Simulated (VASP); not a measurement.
A convergence study with VASP on ErSi (space group P1): a few settings are varied, all else stays as given below, so the limit is that of these other settings. The cell's lengths are 1 % over those of the tabulated start and the atoms are moved off their ideal sites, so it is off equilibrium.

```
ErSi
1.0
    2.13098    -5.25903     0.00000
    2.13098     5.25903     0.00000
    0.00000     0.00000     3.82518
Er Si
2 2
Cartesian
  2.13123   3.85161   0.88862
  2.21213  -3.90662   2.81790
  2.16091   0.71309   0.99288
  2.08025  -0.65808   2.95097
```

Method: PBEsol GGA, VASP's PBE PAW potentials (set 64) (plane waves; VASP). The last row used: 550 eV cut-off, 7×7×7 Γ-centred mesh, first-order Methfessel-Paxton smearing of 0.10 eV, potentials Er_3 Si.

The 4f electrons are frozen in the core of the lanthanide potential, so 4f levels and their magnetism are missing.

```
setting                      E (eV/atom)  pressure (GPa)  largest force (eV/Å)  electronic steps
---------------------------  -----------  --------------  --------------------  ----------------
ALGO = Normal, EDIFF = 1E-2      -6.1051           -0.87                 2.226                 8
ALGO = Normal, EDIFF = 1E-3      -6.1052           -1.44                 2.182                 9
ALGO = Normal, EDIFF = 1E-4      -6.1052           -1.76                 2.180                10
ALGO = Normal, EDIFF = 1E-5      -6.1052           -1.77                 2.183                11
ALGO = Normal, EDIFF = 1E-6      -6.1052           -1.75                 2.182                13
ALGO = Normal, EDIFF = 1E-7      -6.1052           -1.74                 2.183                13
ALGO = Normal, EDIFF = 1E-8      -6.1052           -1.74                 2.183                15
ALGO = Normal, EDIFF = 1E-9      -6.1052           -1.74                 2.183                17
ALGO = Fast, EDIFF = 1E-2        -6.1043           -1.25                 2.233                 9
ALGO = Fast, EDIFF = 1E-3        -6.1051           -1.73                 2.175                11
ALGO = Fast, EDIFF = 1E-4        -6.1052           -1.75                 2.181                11
ALGO = Fast, EDIFF = 1E-5        -6.1052           -1.75                 2.180                14
ALGO = Fast, EDIFF = 1E-6        -6.1052           -1.74                 2.182                17
ALGO = Fast, EDIFF = 1E-7        -6.1052           -1.74                 2.183                21
ALGO = Fast, EDIFF = 1E-8        -6.1052           -1.74                 2.183                25
ALGO = Fast, EDIFF = 1E-9        -6.1052           -1.74                 2.183                31
ALGO = All, EDIFF = 1E-3         -6.1049           -1.54                 2.160                18
ALGO = All, EDIFF = 1E-4         -6.1052           -1.75                 2.197                22
ALGO = All, EDIFF = 1E-5         -6.1052           -1.75                 2.179                28
ALGO = All, EDIFF = 1E-6         -6.1052           -1.74                 2.182                34
ALGO = All, EDIFF = 1E-7         -6.1052           -1.74                 2.183                42
ALGO = All, EDIFF = 1E-8         -6.1052           -1.74                 2.183                49
ALGO = All, EDIFF = 1E-9         -6.1052           -1.74                 2.183                60
```

Left out are rungs that failed or repeat a setting and relaxations that didn't move; long series are thinned to 24 rows.

The structure comes from a computed database's ErSi entry; how it stands against other phases isn't given here. The cell was not relaxed at this level, it is distorted from the ideal structure.
